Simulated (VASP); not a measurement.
Method: PBE GGA, VASP's PBE PAW potentials (set 64) (plane waves; VASP).

VASP input:

### POSCAR
```
ZnCu2GeS4
1
   -2.6326680000     2.6326680000     5.2735850000
    2.6326680000    -2.6326680000     5.2735850000
    2.6326680000     2.6326680000    -5.2735850000
Cu Zn Ge S
2 1 1 4
Direct
  0.0000000000   0.0000000000   0.0000000000
  0.7500000000   0.2500000000   0.5000000000
  0.2500000000   0.7500000000   0.5000000000
  0.5000000000   0.5000000000   0.0000000000
  0.6290000000   0.6280000000   0.5130000000
  0.1150000000   0.1160000000   0.4870000000
  0.3720000000   0.8850000000   0.0010000000
  0.8840000000   0.3710000000   0.9990000000
```

File KPOINTS:
```
Automatic
0
Gamma
 4 4 4
0 0 0
```

### INCAR
```
SYSTEM = ZnCu2GeS4
PREC = Accurate
ENCUT = 300
EDIFF = 1E-6
NELM = 100
ALGO = Normal
LREAL = .FALSE.
LASPH = .TRUE.
ISMEAR = 0
SIGMA = 0.1
GGA = PE
LMAXMIX = 4
LWAVE = .FALSE.
LCHARG = .FALSE.
ISIF = 2
```

POTCAR, in this order: Cu Zn Ge_d S (PBE.64 set). Program: vasp_std.

At this cut-off the stress carries a Pulay error, which pulls relaxed volumes low.

### Question
Estimate the energy per atom (σ→0), pressure, band gap (on the k-mesh).

### Answer

The energy per atom (σ→0) is -4.120 eV/atom. The band gap (on the k-mesh) is 0.31 eV. The pressure is 2.79 GPa.

**OSZICAR**
```
...
DAV:  12    -0.329562697693E+02   -0.34469E-03   -0.43485E-03  1880   0.149E+00    0.115E-01
DAV:  13    -0.329564339546E+02   -0.16419E-03   -0.11090E-03  1746   0.451E-01    0.100E-01
DAV:  14    -0.329562924124E+02    0.14154E-03   -0.79979E-04  1792   0.551E-01    0.450E-02
DAV:  15    -0.329563184368E+02   -0.26024E-04   -0.20002E-04  1808   0.172E-01    0.218E-02
DAV:  16    -0.329563158963E+02    0.25405E-05   -0.48729E-05  1824   0.119E-01    0.772E-03
DAV:  17    -0.329563177187E+02   -0.18224E-05   -0.97999E-06  1504   0.230E-02    0.338E-03
DAV:  18    -0.329563176881E+02    0.30575E-07   -0.31879E-07   728   0.103E-02
   1 F= -.32956318E+02 E0= -.32956223E+02  d E =-.189920E-03
```

The structure was generated: ZnCu2GeS4 was put into an ordered model structure, which need not be its known phase. Neither the cell nor the atomic positions were relaxed: the model's lattice was scaled by 0.98 (volume -5.9 %) at fixed fractional coordinates, so the pressure and gap are those of this compressed, unrelaxed structure. The k-mesh is coarse (spacing up to 0.42 per Å, 2π included), so the numbers may not be converged in it.
